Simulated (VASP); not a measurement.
OSZICAR of a VASP run on MgSe (space group F-43m):

### OSZICAR
```
       N       E                     dE             d eps       ncg     rms          rms(c)
DAV:   1     0.870367932800E+01    0.87037E+01   -0.30413E+03   328   0.638E+02
DAV:   2    -0.216421319763E+02   -0.30346E+02   -0.29429E+02   408   0.985E+01
DAV:   3    -0.228659271660E+02   -0.12238E+01   -0.12238E+01   376   0.270E+01
DAV:   4    -0.228717812948E+02   -0.58541E-02   -0.58541E-02   504   0.214E+00
DAV:   5    -0.228717846191E+02   -0.33243E-05   -0.33243E-05   400   0.506E-02    0.336E+00
DAV:   6    -0.213976116884E+02    0.14742E+01   -0.12374E+00   320   0.682E+00    0.243E+00
DAV:   7    -0.213332963999E+02    0.64315E-01   -0.35525E-01   392   0.372E+00    0.915E-01
DAV:   8    -0.215005675177E+02   -0.16727E+00   -0.18249E-01   320   0.454E+00    0.538E-01
DAV:   9    -0.213745248001E+02    0.12604E+00   -0.25870E-02   320   0.210E+00    0.159E-01
DAV:  10    -0.213902280634E+02   -0.15703E-01   -0.32121E-03   360   0.585E-01    0.144E-01
DAV:  11    -0.213919765494E+02   -0.17485E-02   -0.74559E-05   416   0.884E-02    0.137E-01
DAV:  12    -0.213940210967E+02   -0.20445E-02   -0.51760E-03   320   0.818E-01    0.703E-02
DAV:  13    -0.213964593132E+02   -0.24382E-02   -0.13224E-03   320   0.455E-01    0.436E-02
DAV:  14    -0.213964517342E+02    0.75790E-05   -0.93056E-06   464   0.371E-02    0.396E-02
DAV:  15    -0.213966375723E+02   -0.18584E-03   -0.13098E-04   336   0.136E-01    0.141E-02
DAV:  16    -0.213966093405E+02    0.28232E-04   -0.14148E-04   320   0.154E-01    0.498E-03
DAV:  17    -0.213966216309E+02   -0.12290E-04   -0.59633E-06   472   0.273E-02    0.594E-03
DAV:  18    -0.213966355512E+02   -0.13920E-04   -0.84867E-06   328   0.342E-02    0.329E-03
DAV:  19    -0.213966768245E+02   -0.41273E-04   -0.77324E-06   320   0.363E-02    0.221E-03
DAV:  20    -0.213966655046E+02    0.11320E-04   -0.10883E-06   360   0.143E-02    0.132E-03
DAV:  21    -0.213966734876E+02   -0.79830E-05   -0.40333E-07   336   0.836E-03    0.475E-04
DAV:  22    -0.213966707766E+02    0.27110E-05   -0.39406E-08   184   0.214E-03    0.218E-04
DAV:  23    -0.213966721368E+02   -0.13602E-05   -0.98227E-09   176   0.113E-03    0.828E-05
DAV:  24    -0.213966709517E+02    0.11851E-05   -0.33415E-09   160   0.763E-04    0.812E-05
DAV:  25    -0.213966711609E+02   -0.20915E-06   -0.52537E-10   160   0.247E-04
   1 F= -.21396671E+02 E0= -.21396671E+02  d E =-.213967E+02
```

Q: Which electronic solver shows in the log?

A: It is blocked Davidson (ALGO = Normal, or the opening steps of other solvers). The INCAR had ALGO = Normal.

Q: Can the final energy be trusted as converged?

A: Self-consistency was reached. It stopped with EDIFF = 1E-6, NELM = 100, NSW = 60 and EDIFFG = -0.01 after 1 ionic step (r2SCAN meta-GGA, plane waves, VASP's PBE PAW potentials (set 64)).

The structure comes from a computed database's MgSe entry (F-43m); how it stands against other phases isn't given here. The run was set to relax cell and ions (ISIF = 3), and the starting cell already met the criterion at this level, with a pressure of 0.007 GPa.
